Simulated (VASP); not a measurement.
All values below come from PBE GGA, VASP's PBE PAW potentials (set 64) (plane waves; VASP).

The input files of a VASP run:

INCAR:
```
SIGMA=0.05   ! width (eV)
NELMIN=4
LORBIT=11   ! lm-projected
LWAVE=F
GGA=PE
ALGO=Normal   ! blocked Davidson
NELM=100
EDIFF=1E-6   ! SCF stop (eV)
LMAXMIX=4   ! l cut-off of mixed one-centre charges
LVHAR=T
LCHARG=F
LDIPOL=T
ISMEAR=0
IDIPOL=3
LREAL=F   ! projection in real space or not
DIPOL=0.5 0.5 0.5
SYSTEM=TlCl(110) slab
PREC=Normal
LASPH=T
ENCUT=400   ! plane-wave cut-off (eV)
```

**KPOINTS**
```
Automatic mesh
0
Gamma
4 5 1
0 0 0
```

**POSCAR**
```
TlCl(110) slab
1.0
  5.5064428691   0.0000000000   0.0000000000
  0.0000000000   3.8936431500   0.0000000000
  0.0000000000   0.0000000000  31.7288721621
Tl Cl
6 6
Direct
  0.2500000000   0.0000000000   0.2852252313
  0.7500000000   0.0000000000   0.3673204414
  0.2500000000   0.0000000000   0.4570812555
  0.7500000000   0.0000000000   0.5429187445
  0.2500000000   1.0000000000   0.6326795586
  0.7500000000   0.0000000000   0.7147747687
  0.7500000000   0.5000000000   0.2856412747
  0.2500000000   0.5000000000   0.3661866463
  0.7500000000   0.5000000000   0.4578472865
  0.2500000000   0.5000000000   0.5421527135
  0.7500000000   0.5000000000   0.6338133537
  0.2500000000   0.5000000000   0.7143587253
```

POTCAR, in this order: Tl_d Cl (PBE.64 set). Program: vasp_std. Read from the step before: WAVECAR.

The resulting files:

### OSZICAR
```
       N       E                     dE             d eps       ncg     rms          rms(c)
DAV:   1    -0.357924793685E+02   -0.35792E+02   -0.42204E-05  1744   0.485E-02    0.687E-03
DAV:   2    -0.357924746192E+02    0.47493E-05   -0.18635E-05  1416   0.214E-02    0.646E-03
DAV:   3    -0.357924735058E+02    0.11134E-05   -0.39175E-06  1224   0.877E-03    0.430E-03
DAV:   4    -0.357924730020E+02    0.50380E-06   -0.15041E-06  1016   0.636E-03
   1 F= -.35792473E+02 E0= -.35792473E+02  d E =-.390866E-14
```

OUTCAR:
```
------------------------ aborting loop because EDIFF is reached ----------------------------------------
  FORCE on cell =-STRESS in cart. coord.  units (eV):
  Direction    XX          YY          ZZ          XY          YZ          ZX
  --------------------------------------------------------------------------------------
  Total       -1.4043561     -0.2913773     -0.2411828      0.0000000      0.0000000      0.0000000
  in kB       -3.3075461     -0.6862531     -0.5680348      0.0000000      0.0000000      0.0000000
  external PRESSURE =      -1.5206113 kB  Pullay stress =       0.0000000 kB
  volume of cell :      680.27
      direct lattice vectors                 reciprocal lattice vectors
     5.506442869  0.000000000  0.000000000     0.181605444  0.000000000  0.000000000
     0.000000000  3.893643150  0.000000000     0.000000000  0.256828878  0.000000000
     0.000000000  0.000000000 31.728872162     0.000000000  0.000000000  0.031517036
 POSITION                                       TOTAL-FORCE (eV/Angst)
 -----------------------------------------------------------------------------------
      1.37661      0.00000      9.04987        -0.000000      0.000000     -0.021077
      4.12983      0.00000     11.65466         0.000000      0.000000      0.010057
      1.37661      0.00000     14.50267        -0.000000      0.000000     -0.003166
      4.12983      0.00000     17.22620        -0.000000      0.000000      0.003166
      1.37661      0.00000     20.07421         0.000000      0.000000     -0.010057
      4.12983      0.00000     22.67900         0.000000      0.000000      0.021077
      4.12983      1.94682      9.06308         0.000000      0.000000      0.014196
      1.37661      1.94682     11.61869         0.000000     -0.000000     -0.003691
      4.12983      1.94682     14.52698         0.000000      0.000000      0.021459
      1.37661      1.94682     17.20189         0.000000     -0.000000     -0.021459
      4.12983      1.94682     20.11018         0.000000      0.000000      0.003691
      1.37661      1.94682     22.66580         0.000000     -0.000000     -0.014196
 -----------------------------------------------------------------------------------
    total drift:                                0.000000      0.000000     -0.000000
  FREE ENERGIE OF THE ION-ELECTRON SYSTEM (eV)
  ---------------------------------------------------
  free  energy   TOTEN  =       -35.7924730020 eV

  energy  without entropy=      -35.7924730020  energy(sigma->0) =      -35.79247300

 total charge

# of ion       s       p       d       tot
------------------------------------------
    1        1.308   0.110   9.667  11.085
    2        1.314   0.117   9.668  11.099
    3        1.314   0.108   9.668  11.090
    4        1.314   0.108   9.668  11.090
    5        1.314   0.117   9.668  11.099
    6        1.308   0.110   9.667  11.085
    7        1.601   3.491   0.000   5.092
    8        1.602   3.493   0.000   5.096
    9        1.602   3.493   0.000   5.095
   10        1.602   3.493   0.000   5.095
   11        1.602   3.493   0.000   5.096
   12        1.601   3.491   0.000   5.092
--------------------------------------------------
tot         17.481  21.625  58.007  97.112
```
(Selected blocks of OUTCAR.)

The cell is a thin slab with vacuum, built from TlCl (CsCl type): (110) face.
